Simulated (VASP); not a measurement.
```yaml
crystal:
  lattice:
    - [0.00000, 3.39694, 3.27833]
    - [3.38823, 0.00000, 3.27833]
    - [3.38823, 3.39694, 0.00000]
  atoms:
    - { symbol: Sr, position: [0.00000, 0.00000, 0.00000] }
    - { symbol: Te, position: [0.49602, 0.50398, 0.50398] }
```

The base run (VASP): PBE GGA, plane waves, VASP's PBE PAW potentials (set 64). Settings: 400 eV cut-off, 6×6×6 Γ-centred mesh, Gaussian smearing of 0.050 eV, potentials Sr_sv Te.

One setting is varied; ΔE counts from the base run. The base run took about 10 core-seconds. Costs are core time on shared hosts, one run each; read them as rough ratios.

Pressures at a finite cut-off, here 400 eV, hold a Pulay part, which this task's highest cut-off puts under 0.2 GPa.

```csv
setting,cost over the base run,electronic steps,bands,ΔE (meV/atom),pressure (GPa)
NBANDS = 9,within a factor of 2,12,9,0.0,0.34
base run,reference,12,12,0.0,0.34
NBANDS = 10,within a factor of 2,13,10,0.0,0.34
NBANDS = 16,within a factor of 2,13,16,0.0,0.34
NBANDS = 24,___,13,24,0.0,0.34
```

Fill in the missing entry.

- NBANDS = 24, cost over the base run: about 2 times

Left out are runs that failed, have no time on record or changed the cell.

The compound is SrTe in the rock salt structure. The cell was not relaxed at this level, it is distorted from the ideal structure.
